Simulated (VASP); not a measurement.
OSZICAR of a VASP run on C$_{33}$Si$_{32}$:

**OSZICAR**
```
...
RMM:   3    -0.498377301118E+03   -0.38860E-03   -0.11724E-02   333   0.231E-01    0.143E-01
RMM:   4    -0.498377429220E+03   -0.12810E-03   -0.22657E-03   344   0.973E-02    0.492E-02
RMM:   5    -0.498377455067E+03   -0.25848E-04   -0.32082E-04   342   0.402E-02    0.147E-02
RMM:   6    -0.498377459893E+03   -0.48256E-05   -0.62709E-05   256   0.177E-02
  48 F= -.49837746E+03 E0= -.49837746E+03  d E =-.773527E-01
       N       E                     dE             d eps       ncg     rms          rms(c)
DAV:   1    -0.498537639506E+03   -0.16018E+00   -0.42286E+01   324   0.166E+01    0.163E+00
RMM:   2    -0.498566783879E+03   -0.29144E-01   -0.54734E-01   324   0.172E+00    0.835E-01
RMM:   3    -0.498569770467E+03   -0.29866E-02   -0.10369E-01   333   0.693E-01    0.423E-01
RMM:   4    -0.498571005179E+03   -0.12347E-02   -0.19891E-02   343   0.290E-01    0.154E-01
RMM:   5    -0.498571255388E+03   -0.25021E-03   -0.29084E-03   342   0.121E-01    0.480E-02
RMM:   6    -0.498571299345E+03   -0.43957E-04   -0.57340E-04   342   0.529E-02    0.245E-02
RMM:   7    -0.498571312429E+03   -0.13084E-04   -0.13658E-04   298   0.251E-02    0.117E-02
RMM:   8    -0.498571314084E+03   -0.16549E-05   -0.24215E-05   214   0.108E-02
  49 F= -.49857131E+03 E0= -.49857131E+03  d E =-.271207E+00
       N       E                     dE             d eps       ncg     rms          rms(c)
DAV:   1    -0.498509910286E+03    0.61402E-01   -0.16426E+02   324   0.320E+01    0.353E+00
RMM:   2    -0.498655817116E+03   -0.14591E+00   -0.24640E+00   324   0.363E+00    0.170E+00
RMM:   3    -0.498667350325E+03   -0.11533E-01   -0.41790E-01   331   0.143E+00    0.925E-01
RMM:   4    -0.498673008743E+03   -0.56584E-02   -0.96303E-02   345   0.615E-01    0.395E-01
RMM:   5    -0.498673974254E+03   -0.96551E-03   -0.11780E-02   341   0.244E-01    0.136E-01
RMM:   6    -0.498674189670E+03   -0.21542E-03   -0.22897E-03   345   0.108E-01    0.394E-02
RMM:   7    -0.498674224953E+03   -0.35283E-04   -0.52261E-04   332   0.513E-02    0.185E-02
RMM:   8    -0.498674236603E+03   -0.11650E-04   -0.12829E-04   296   0.252E-02    0.898E-03
RMM:   9    -0.498674238176E+03   -0.15725E-05   -0.29005E-05   218   0.120E-02
  50 F= -.49867424E+03 E0= -.49867424E+03  d E =-.374131E+00
       N       E                     dE             d eps       ncg     rms          rms(c)
DAV:   1    -0.498682463034E+03   -0.82264E-02   -0.17342E+01   328   0.103E+01    0.104E+00
RMM:   2    -0.498691080806E+03   -0.86178E-02   -0.20728E-01   324   0.106E+00    0.551E-01
RMM:   3    -0.498692152509E+03   -0.10717E-02   -0.39217E-02   328   0.434E-01    0.261E-01
RMM:   4    -0.498692873618E+03   -0.72111E-03   -0.87658E-03   350   0.185E-01    0.892E-02
RMM:   5    -0.498692948321E+03   -0.74702E-04   -0.10994E-03   336   0.724E-02    0.289E-02
RMM:   6    -0.498692965760E+03   -0.17440E-04   -0.20340E-04   336   0.316E-02    0.134E-02
RMM:   7    -0.498692968622E+03   -0.28618E-05   -0.44723E-05   239   0.151E-02
  51 F= -.49869297E+03 E0= -.49869297E+03  d E =-.392861E+00
       N       E                     dE             d eps       ncg     rms          rms(c)
DAV:   1    -0.498850489229E+03   -0.15752E+00   -0.90748E+00   328   0.768E+00    0.792E-01
RMM:   2    -0.498855101286E+03   -0.46121E-02   -0.13128E-01   324   0.876E-01    0.409E-01
RMM:   3    -0.498854900825E+03    0.20046E-03   -0.24578E-02   326   0.356E-01    0.180E-01
RMM:   4    -0.498855320435E+03   -0.41961E-03   -0.55779E-03   338   0.153E-01    0.723E-02
RMM:   5    -0.498855361463E+03   -0.41028E-04   -0.80254E-04   336   0.646E-02    0.253E-02
RMM:   6    -0.498855378529E+03   -0.17067E-04   -0.19202E-04   340   0.288E-02    0.108E-02
RMM:   7    -0.498855379851E+03   -0.13217E-05   -0.26298E-05   215   0.121E-02
  52 F= -.49885538E+03 E0= -.49885538E+03  d E =-.162411E+00
       N       E                     dE             d eps       ncg     rms          rms(c)
DAV:   1    -0.498969050780E+03   -0.11367E+00   -0.44236E+01   324   0.169E+01    0.178E+00
RMM:   2    -0.498995344697E+03   -0.26294E-01   -0.67264E-01   324   0.198E+00    0.903E-01
RMM:   3    -0.498994698393E+03    0.64630E-03   -0.12203E-01   326   0.798E-01    0.425E-01
RMM:   4    -0.498996571123E+03   -0.18727E-02   -0.27485E-02   333   0.346E-01    0.168E-01
RMM:   5    -0.498996871511E+03   -0.30039E-03   -0.46157E-03   340   0.149E-01    0.634E-02
RMM:   6    -0.498996958381E+03   -0.86870E-04   -0.98475E-04   348   0.659E-02    0.231E-02
RMM:   7    -0.498996968841E+03   -0.10460E-04   -0.17678E-04   322   0.290E-02    0.138E-02
RMM:   8    -0.498996971430E+03   -0.25886E-05   -0.34491E-05   233   0.139E-02
  53 F= -.49899697E+03 E0= -.49899697E+03  d E =-.304003E+00
       N       E                     dE             d eps       ncg     rms          rms(c)
DAV:   1    -0.499105341010E+03   -0.10837E+00   -0.19614E+01   352   0.108E+01    0.129E+00
RMM:   2    -0.499117450397E+03   -0.12109E-01   -0.32683E-01   324   0.130E+00    0.703E-01
RMM:   3    -0.499113743122E+03    0.37073E-02   -0.59219E-02   326   0.520E-01    0.252E-01
RMM:   4    -0.499114468758E+03   -0.72564E-03   -0.10875E-02   344   0.218E-01    0.114E-01
RMM:   5    -0.499114550287E+03   -0.81529E-04   -0.16360E-03   335   0.884E-02    0.382E-02
RMM:   6    -0.499114579924E+03   -0.29637E-04   -0.31556E-04   349   0.386E-02    0.161E-02
RMM:   7    -0.499114583024E+03   -0.30996E-05   -0.51248E-05   249   0.169E-02
  54 F= -.49911458E+03 E0= -.49911458E+03  d E =-.117612E+00
       N       E                     dE             d eps       ncg     rms          rms(c)
DAV:   1    -0.499114858694E+03   -0.27877E-03   -0.48669E-02   376   0.537E-01    0.637E-02
RMM:   2    -0.499114883476E+03   -0.24782E-04   -0.82154E-04   324   0.650E-02    0.355E-02
RMM:   3    -0.499114874675E+03    0.88007E-05   -0.15410E-04   316   0.266E-02    0.132E-02
RMM:   4    -0.499114876998E+03   -0.23226E-05   -0.29324E-05   217   0.116E-02
  55 F= -.49911488E+03 E0= -.49911488E+03  d E =-.117906E+00
       N       E                     dE             d eps       ncg     rms          rms(c)
DAV:   1    -0.499224125592E+03   -0.10925E+00   -0.16297E+01   324   0.101E+01    0.113E+00
RMM:   2    -0.499229573198E+03   -0.54476E-02   -0.26260E-01   324   0.120E+00    0.586E-01
RMM:   3    -0.499228974933E+03    0.59826E-03   -0.52081E-02   327   0.496E-01    0.282E-01
RMM:   4    -0.499229652930E+03   -0.67800E-03   -0.11706E-02   346   0.219E-01    0.116E-01
RMM:   5    -0.499229717566E+03   -0.64636E-04   -0.13995E-03   330   0.865E-02    0.400E-02
RMM:   6    -0.499229750631E+03   -0.33065E-04   -0.36794E-04   355   0.400E-02    0.143E-02
RMM:   7    -0.499229752825E+03   -0.21947E-05   -0.47516E-05   249   0.166E-02
  56 F= -.49922975E+03 E0= -.49922975E+03  d E =-.114876E+00
       N       E                     dE             d eps       ncg     rms          rms(c)
DAV:   1    -0.499234107064E+03   -0.43564E-02   -0.99725E-01   360   0.249E+00    0.277E-01
RMM:   2    -0.499234492233E+03   -0.38517E-03   -0.15752E-02   324   0.293E-01    0.144E-01
RMM:   3    -0.499234444966E+03    0.47267E-04   -0.31466E-03   327   0.122E-01    0.647E-02
RMM:   4    -0.499234491238E+03   -0.46272E-04   -0.70814E-04   346   0.542E-02    0.261E-02
RMM:   5    -0.499234495246E+03   -0.40081E-05   -0.93285E-05   297   0.221E-02
  57 F= -.49923450E+03 E0= -.49923450E+03  d E =-.119618E+00
       N       E                     dE             d eps       ncg     rms          rms(c)
DAV:   1    -0.499293061948E+03   -0.58571E-01   -0.52855E+00   324   0.592E+00    0.605E-01
RMM:   2    -0.499296735997E+03   -0.36740E-02   -0.81798E-02   324   0.692E-01    0.324E-01
RMM:   3    -0.499296482124E+03    0.25387E-03   -0.15754E-02   328   0.282E-01    0.139E-01
RMM:   4    -0.499296755564E+03   -0.27344E-03   -0.34013E-03   344   0.120E-01    0.609E-02
RMM:   5    -0.499296792675E+03   -0.37111E-04   -0.49408E-04   338   0.490E-02    0.198E-02
RMM:   6    -0.499296801066E+03   -0.83904E-05   -0.83313E-05   294   0.212E-02
  58 F= -.49929680E+03 E0= -.49929680E+03  d E =-.623058E-01
       N       E                     dE             d eps       ncg     rms          rms(c)
DAV:   1    -0.499313188458E+03   -0.16396E-01   -0.42434E+00   324   0.529E+00    0.546E-01
RMM:   2    -0.499316002606E+03   -0.28141E-02   -0.65667E-02   324   0.619E-01    0.293E-01
RMM:   3    -0.499315761923E+03    0.24068E-03   -0.12516E-02   327   0.253E-01    0.123E-01
RMM:   4    -0.499316003399E+03   -0.24148E-03   -0.29527E-03   345   0.111E-01    0.559E-02
RMM:   5    -0.499316029375E+03   -0.25976E-04   -0.38772E-04   335   0.437E-02    0.182E-02
RMM:   6    -0.499316036725E+03   -0.73500E-05   -0.75997E-05   285   0.192E-02
  59 F= -.49931604E+03 E0= -.49931604E+03  d E =-.815415E-01
       N       E                     dE             d eps       ncg     rms          rms(c)
DAV:   1    -0.499350350049E+03   -0.34321E-01   -0.67670E+00   324   0.669E+00    0.705E-01
RMM:   2    -0.499351953790E+03   -0.16037E-02   -0.10745E-01   324   0.766E-01    0.392E-01
RMM:   3    -0.499350813663E+03    0.11401E-02   -0.25359E-02   329   0.333E-01    0.167E-01
RMM:   4    -0.499351114480E+03   -0.30082E-03   -0.42406E-03   346   0.138E-01    0.861E-02
RMM:   5    -0.499351159238E+03   -0.44758E-04   -0.71064E-04   336   0.589E-02    0.230E-02
RMM:   6    -0.499351168798E+03   -0.95593E-05   -0.12400E-04   322   0.253E-02    0.104E-02
RMM:   7    -0.499351170518E+03   -0.17198E-05   -0.23721E-05   215   0.117E-02
  60 F= -.49935117E+03 E0= -.49935117E+03  d E =-.351338E-01
```

Which electronic solver shows in the log?

Both blocked Davidson (DAV) and RMM-DIIS (RMM): each new ionic step opens with one Davidson step and goes on with RMM-DIIS. The INCAR had ALGO = Fast.

Can the final energy be trusted as converged?

The run did not converge; its last values are not results. It stopped with EDIFF = 1E-5, NELM = 100, NSW = 60 and EDIFFG = -0.03 after 60 ionic steps (PBE GGA, plane waves, VASP's PBE PAW potentials (set 64)). The run did not end as a converged relaxation.  The cell is charged, with a uniform compensating background. The supercell is sampled at Γ alone, which is coarse: total energies, pressure and levels can be off, energies of defects by several tenths of an eV.

The cell is a supercell with a defect, built from SiC (zinc blende): C_i, charge +2. The run is not spin-polarised, so no state with unpaired spins was tried.
